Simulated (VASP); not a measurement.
# Adsorption sites of CO on Ag(111), part 2 of 8

Which site of Ag(111) does CO prefer, and what does it do to the work function?

VASP 6.6.1, plane waves and PAW; the level of theory is named at each step.

So far. Step 3 (The bulk reference, job self-consistent run, k-mesh …): The run ends at a pressure of 0.19 GPa.

### Step 4. Surface relaxation

Level of this step: PBE; plane waves and PAW (Ag) (VASP).

System of this step: Ag(111). The cell holds 12 atoms: 12 Ag. Its edges and angles: a = 5.862 Å, b = 5.862 Å, c = 19.787 Å, α = 90.0°, β = 90.0°, γ = 60.0°. It derives from Ag. 3 layers of fcc Ag, cut at this functional's lattice. Vacuum lies along c.

The free atoms relax, while those held by selective dynamics keep their cut positions.

The input, INCAR:

```
SYSTEM = Ag
PREC = Normal
ENCUT = 440
EDIFF = 1E-05
NELM = 120
ISMEAR = 1
SIGMA = 0.15
LREAL = .FALSE.
ALGO = Fast
GGA = PE
NBANDS = 81
LASPH = .TRUE.
LORBIT = 11
LWAVE = .FALSE.
LCHARG = .FALSE.
KPAR = 4
IBRION = 2
NSW = 40
ISIF = 2
EDIFFG = -0.03
POTIM = 0.4
MAXMIX = 40
IDIPOL = 3
LDIPOL = .TRUE.
DIPOL = 0.5 0.5 0.5
```

The input, POSCAR:

```
Ag
1.0
    5.8624623538      0.0000000000      0.0000000000
    2.9312311769      5.0770413271      0.0000000000
    0.0000000000      0.0000000000     19.7866804677
Ag
12
Selective dynamics
Direct
    0.1666666700      0.1666666700      0.3790428600  F F F
    0.6666666700      0.1666666700      0.3790428600  F F F
    0.1666666700      0.6666666700      0.3790428600  F F F
    0.6666666700      0.6666666700      0.3790428600  F F F
    0.8333333300      0.3333333300      0.5000000000  T T T
    0.3333333300      0.3333333300      0.5000000000  T T T
    0.8333333300      0.8333333300      0.5000000000  T T T
    0.3333333300      0.8333333300      0.5000000000  T T T
    0.0000000000      0.0000000000      0.6209571400  T T T
    0.5000000000      0.0000000000      0.6209571400  T T T
    0.0000000000      0.5000000000      0.6209571400  T T T
    0.5000000000      0.5000000000      0.6209571400  T T T
```

The input, KPOINTS:

```
Automatic mesh
0
Gamma
6 6 1
0 0 0
```

PAW data sets: Ag (PBE family, release 64).

Started as:

```sh
> mpirun -np 4 vasp_std
```

The log of the run:

```text
[banner, memory and clock lines left out]
running    4 mpi-ranks, on    1 nodes
 distrk:  each k-point on    1 cores,    4 groups
 distr:  one band on    1 cores,    1 groups

 POSCAR found type information on POSCAR Ag
 POSCAR found :  1 types and      12 ions
 LDA part: xc-table for (Slater+PW92), standard interpolation
 POSCAR, INCAR and KPOINTS ok, starting setup
 FFT: planning ... GRIDC
 FFT: planning ... GRID_SOFT
 FFT: planning ... GRID
 WAVECAR not read
 entering main loop
       N       E                     dE             d eps       ncg     rms          rms(c)
DAV:   1     0.765406018211E+03    0.76541E+03   -0.54734E+04  1134   0.122E+03
DAV:   2    -0.706995993984E+00   -0.76611E+03   -0.72525E+03  1273   0.279E+02
DAV:   3    -0.315600187985E+02   -0.30853E+02   -0.30208E+02  1218   0.536E+01
DAV:   4    -0.320245014046E+02   -0.46448E+00   -0.46312E+00  1353   0.676E+00
DAV:   5    -0.320333014916E+02   -0.88001E-02   -0.87978E-02  1322   0.911E-01    0.138E+01
RMM:   6    -0.298018268290E+02    0.22315E+01   -0.80632E+00  1138   0.115E+01    0.918E+00
RMM:   7    -0.297547159322E+02    0.47111E-01   -0.56533E-01  1138   0.228E+00    0.530E+00
RMM:   8    -0.297367700585E+02    0.17946E-01   -0.53327E-02  1138   0.881E-01    0.468E-01
RMM:   9    -0.297348029252E+02    0.19671E-02   -0.10553E-02  1140   0.387E-01    0.951E-02
RMM:  10    -0.297347065969E+02    0.96328E-04   -0.13837E-03  1166   0.114E-01    0.845E-02
RMM:  11    -0.297344411060E+02    0.26549E-03   -0.55731E-04  1136   0.786E-02    0.317E-02
RMM:  12    -0.297344495532E+02   -0.84472E-05   -0.10440E-04  1102   0.354E-02    0.238E-02
RMM:  13    -0.297344749957E+02   -0.25442E-04   -0.24884E-05   722   0.157E-02    0.160E-02
RMM:  14    -0.297346615912E+02   -0.18660E-03   -0.83435E-05   919   0.227E-02    0.113E-02
RMM:  15    -0.297346896000E+02   -0.28009E-04   -0.89467E-06   668   0.781E-03    0.726E-03
RMM:  16    -0.297347761041E+02   -0.86504E-04   -0.11463E-05   674   0.811E-03    0.422E-03
RMM:  17    -0.297348130237E+02   -0.36920E-04   -0.48729E-06   653   0.511E-03    0.303E-03
RMM:  18    -0.297348507329E+02   -0.37709E-04   -0.14797E-06   522   0.346E-03    0.197E-03
RMM:  19    -0.297348930533E+02   -0.42320E-04   -0.13193E-06   336   0.271E-03    0.923E-04
RMM:  20    -0.297349058486E+02   -0.12795E-04   -0.64329E-07   375   0.284E-03    0.122E-03
RMM:  21    -0.297349103093E+02   -0.44607E-05   -0.29989E-07   171   0.183E-03
   1 F= -.29734910E+02 E0= -.29733176E+02  d E =-.297349E+02
 curvature:   0.00 expect dE= 0.000E+00 dE for cont linesearch  0.000E+00
 trial: gam= 0.00000 g(F)=  0.612E-03 g(S)=  0.000E+00 ort = 0.000E+00 (trialstep = 0.100E+01)
 search vector abs. value=  0.612E-03
 bond charge predicted
       N       E                     dE             d eps       ncg     rms          rms(c)
DAV:   1    -0.297354027140E+02   -0.49687E-03   -0.16466E-01  1193   0.126E+00    0.226E-02
RMM:   2    -0.297354229933E+02   -0.20279E-04   -0.89316E-04  1137   0.153E-01    0.129E-02
RMM:   3    -0.297354561120E+02   -0.33119E-04   -0.14628E-04  1101   0.621E-02    0.185E-02
RMM:   4    -0.297354983905E+02   -0.42279E-04   -0.47666E-05   894   0.304E-02    0.514E-03
RMM:   5    -0.297354984499E+02   -0.59443E-07   -0.83016E-06   643   0.137E-02
   2 F= -.29735498E+02 E0= -.29733851E+02  d E =-.588141E-03
[...]
3 F= -.29736940E+02 E0= -.29735534E+02  d E =-.202998E-02
[...]
4 F= -.29738295E+02 E0= -.29737376E+02  d E =-.338457E-02
[...]
5 F= -.29739347E+02 E0= -.29738629E+02  d E =-.105243E-02
[...]
6 F= -.29740781E+02 E0= -.29740273E+02  d E =-.248598E-02
 curvature:  -7.36 expect dE=-0.156E-02 dE for cont linesearch -0.901E-03
 ZBRENT: increasing intervall
 opt :  10.9979  next Energy=   -29.742621 (dE=-0.433E-02)
 bond charge predicted
       N       E                     dE             d eps       ncg     rms          rms(c)
DAV:   1    -0.297325255433E+02    0.82545E-02   -0.18064E+01  1134   0.134E+01    0.214E-01
RMM:   2    -0.297405839026E+02   -0.80584E-02   -0.82280E-02  1138   0.156E+00    0.655E-02
RMM:   3    -0.297419494149E+02   -0.13655E-02   -0.11745E-02  1140   0.590E-01    0.684E-02
RMM:   4    -0.297422688255E+02   -0.31941E-03   -0.23195E-03  1149   0.238E-01    0.892E-02
RMM:   5    -0.297422104923E+02    0.58333E-04   -0.71796E-04  1148   0.120E-01    0.551E-02
RMM:   6    -0.297421828303E+02    0.27662E-04   -0.22884E-04  1114   0.622E-02    0.392E-02
RMM:   7    -0.297421647551E+02    0.18075E-04   -0.15222E-04  1117   0.457E-02    0.171E-02
RMM:   8    -0.297421977681E+02   -0.33013E-04   -0.23391E-04  1141   0.517E-02    0.291E-02
RMM:   9    -0.297421892193E+02    0.85488E-05   -0.22750E-05   648   0.199E-02
   7 F= -.29742189E+02 E0= -.29742192E+02  d E =-.389434E-02
 curvature: -15.02 expect dE=-0.132E-03 dE for cont linesearch -0.889E-06
 trial: gam= 0.10449 g(F)=  0.879E-05 g(S)=  0.000E+00 ort =-0.960E-05 (trialstep = 0.308E+01)
 search vector abs. value=  0.238E-04
 reached required accuracy - stopping structural energy minimisation
```

Run time: 2.6 min. Hardware: 4 MPI ranks of Intel Xeon 6975P-C (Granite Rapids), shared host; peak memory 1.8 GiB.

Parts of OUTCAR (step 4):

```text
  LATTYP: Found a hexagonal cell.
 ALAT       =     5.8624623538
 C/A-ratio  =     3.3751484058

 Subroutine GETGRP returns: Found 12 space group operations
 (whereof  6 operations were pure point group operations)

The static configuration has the point symmetry C_3v.
 The point group associated with its full space group is D_3d.

 Found      7 irreducible k-points:

   k-points           NKPTS =      7   k-points in BZ     NKDIM =      7   number of bands    NBANDS=     81

   dimension x,y,z NGX =    30 NGY =   30 NGZ =  108
   dimension x,y,z NGXF=    60 NGYF=   60 NGZF=  216

   ENCUT  =  440.0 eV  32.34 Ry    5.69 a.u.  10.03 10.03 33.84*2*pi/ulx,y,z

   NELECT =     132.0000    total number of electrons

 dipolmoment           0.000000      0.000000      0.000162 electrons x Angstroem

 E-fermi :   0.0017

 k-point     1 :       0.0000    0.0000    0.0000
  band No.  band energies     occupation
    ...
     59      -2.6652      2.00000
     60      -2.6413      2.00000
     61      -2.6413      2.00000
     62      -2.6413      2.00000
     63      -1.2552      2.00000
     64       0.4144     -0.00070
     65       0.4144     -0.00070
     66       0.4144     -0.00070
     67       0.5302     -0.00001
     68       1.2900     -0.00000
    ...

 k-point     2 :       0.1667    0.0000    0.0000
  band No.  band energies     occupation
    ...
     60      -2.7553      2.00000
     61      -2.7553      2.00000
     62      -2.7471      2.00000
     63      -1.0722      2.00000
     64      -1.0279      2.00000
     65       0.1182      0.03210
     66       0.1182      0.03208
     67       0.2315     -0.05239
     68       0.8800     -0.00000
     69       1.2471     -0.00000
    ...

  Total       -2.2361680     -2.2361680     -0.1113939      0.0000000      0.0000000      0.0000000
  in kB       -6.0834690     -6.0834690     -0.3030458      0.0000000      0.0000000      0.0000000
  external PRESSURE =      -4.1566612 kB  Pullay stress =       0.0000000 kB

  energy-cutoff  :      440.00
  volume of cell :      588.93
      direct lattice vectors                 reciprocal lattice vectors
     5.862462354  0.000000000  0.000000000     0.170576788 -0.098482555  0.000000000
     2.931231177  5.077041327  0.000000000     0.000000000  0.196965109  0.000000000
     0.000000000  0.000000000 19.786680468     0.000000000  0.000000000  0.050539048

 POSITION                                       TOTAL-FORCE (eV/Angst)
 -----------------------------------------------------------------------------------
      1.46562      0.84617      7.50000        -0.000000      0.000000     -0.001316
      4.39685      0.84617      7.50000        -0.000000      0.000000     -0.001316
      2.93123      3.38469      7.50000         0.000000      0.000000     -0.001316
      5.86246      3.38469      7.50000         0.000000     -0.000000     -0.001316
      5.86246      1.69235      9.86445         0.000000     -0.000000      0.005952
      2.93123      1.69235      9.86445        -0.000000     -0.000000      0.005952
      7.32808      4.23087      9.86445         0.000000      0.000000      0.005952
      4.39685      4.23087      9.86445        -0.000000     -0.000000      0.005952
      0.00000      0.00000     12.23099        -0.000000      0.000000     -0.004637
      2.93123      0.00000     12.23099        -0.000000      0.000000     -0.004637
      1.46562      2.53852     12.23099        -0.000000      0.000000     -0.004637
      4.39685      2.53852     12.23099        -0.000000      0.000000     -0.004637
 -----------------------------------------------------------------------------------
    total drift:                                0.000000      0.000000      0.026789

  FREE ENERGIE OF THE ION-ELECTRON SYSTEM (eV)
  ---------------------------------------------------
  free  energy   TOTEN  =       -29.7421892193 eV

  energy  without entropy=      -29.7421975444  energy(sigma->0) =      -29.74219199

 vacuum level on the upper side and lower side of the slab         4.409         4.424

 total charge
# of ion       s       p       d       tot
------------------------------------------
    1        0.419   0.206   9.178   9.803
    2        0.419   0.206   9.178   9.803
    3        0.419   0.206   9.178   9.803
    4        0.419   0.206   9.178   9.803
    5        0.403   0.265   9.176   9.844
    6        0.403   0.265   9.176   9.844
    7        0.403   0.265   9.176   9.844
    8        0.403   0.265   9.176   9.844
    9        0.419   0.206   9.178   9.803
   10        0.419   0.206   9.178   9.803
   11        0.419   0.206   9.178   9.803
   12        0.419   0.206   9.178   9.803
--------------------------------------------------
tot          4.965   2.710 110.124 117.799

[... 1 part as in an earlier step ...]

[... 7 further parts left out ...]
```

CONTCAR:

```
Ag
   1.00000000000000
     5.8624623537999998    0.0000000000000000    0.0000000000000000
     2.9312311768999999    5.0770413270999999    0.0000000000000000
     0.0000000000000000    0.0000000000000000   19.7866804676999983
  Ag
    12
Selective dynamics
Direct
     0.1666666699999979    0.1666666699999979    0.3790428599999984   F   F   F
     0.6666666699999979    0.1666666699999979    0.3790428599999984   F   F   F
     0.1666666699999979    0.6666666699999979    0.3790428599999984   F   F   F
     0.6666666699999979    0.6666666699999979    0.3790428599999984   F   F   F
     0.8333333300000021    0.3333333300000021    0.4985400898852821   T   T   T
     0.3333333300000021    0.3333333300000021    0.4985400898852821   T   T   T
     0.8333333300000021    0.8333333300000021    0.4985400898852821   T   T   T
     0.3333333300000021    0.8333333300000021    0.4985400898852821   T   T   T
     0.0000000000000000    0.0000000000000000    0.6181427070183819   T   T   T
     0.5000000000000000    0.0000000000000000    0.6181427070183819   T   T   T
     0.0000000000000000    0.5000000000000000    0.6181427070183819   T   T   T
     0.5000000000000000    0.5000000000000000    0.6181427070183819   T   T   T
```

The run keeps the 6 symmetry operations of its start, so it cannot find a distortion of lower symmetry.

Relaxation path:

| step | energy less that of the first step (eV) | largest force (eV/Å) |
| --- | --- | --- |
| 1 | 0.0000 | 0.0630 |
| 2 | -0.0006 | 0.0542 |
| 3 | -0.0020 | 0.0300 |
| 4 | -0.0034 | 0.0680 |
| 5 | -0.0044 | 0.0558 |
| 6 | -0.0059 | 0.0368 |
| 7 | -0.0073 | 0.0060 |

The atoms that moved most (Å):

| atom | dx | dy | dz | length |
| --- | --- | --- | --- | --- |
| Ag12 | 0.000 | 0.000 | -0.056 | 0.056 |
| Ag11 | 0.000 | 0.000 | -0.056 | 0.056 |
| Ag10 | 0.000 | 0.000 | -0.056 | 0.056 |
| Ag9 | 0.000 | 0.000 | -0.056 | 0.056 |
| Ag8 | 0.000 | 0.000 | -0.029 | 0.029 |
| Ag7 | 0.000 | 0.000 | -0.029 | 0.029 |
| Ag6 | 0.000 | 0.000 | -0.029 | 0.029 |
| Ag5 | 0.000 | 0.000 | -0.029 | 0.029 |

The relaxed structure:

```
Ag
1.0
     5.86246    0.00000    0.00000
     2.93123    5.07704    0.00000
     0.00000    0.00000   19.78668
Ag
12
Direct
  0.16667 0.16667 0.37904
  0.66667 0.16667 0.37904
  0.16667 0.66667 0.37904
  0.66667 0.66667 0.37904
  0.83333 0.33333 0.49854
  0.33333 0.33333 0.49854
  0.83333 0.83333 0.49854
  0.33333 0.83333 0.49854
  0.00000 0.00000 0.61814
  0.50000 0.00000 0.61814
  0.00000 0.50000 0.61814
  0.50000 0.50000 0.61814
```

This step gave:

- electronic cycles: 66
- electrons: 132
- free energy (TOTEN): -29.74 eV
- Fermi energy: 0.0017 eV
- dipole moment: 0, 0, 1.62e-4 e·Å

The run ended after 7 ionic steps, 0.007 eV below its first step, once the forces on the free atoms met EDIFFG = -0.03.

[end of part 2 of 8]

[Lines on the potential files, build, host, timing and source positions are cut from VASP's logs without a mark.]

[Logs are printed without paths, hosts, clocks, repeated set-up lines and the standing remarks that a program may print on its own settings, such as how far it seeks lower states.]

[Hosts, paths, dates, database ids (printed as entryN), source tags and the programs' standing remarks are cut or masked in the printed files.]

[Runs that stopped without an error message from VASP are left out.]

[In band tables of VASP the shares of atoms and orbitals are scaled to a sum of 1 inside the atoms' spheres.]
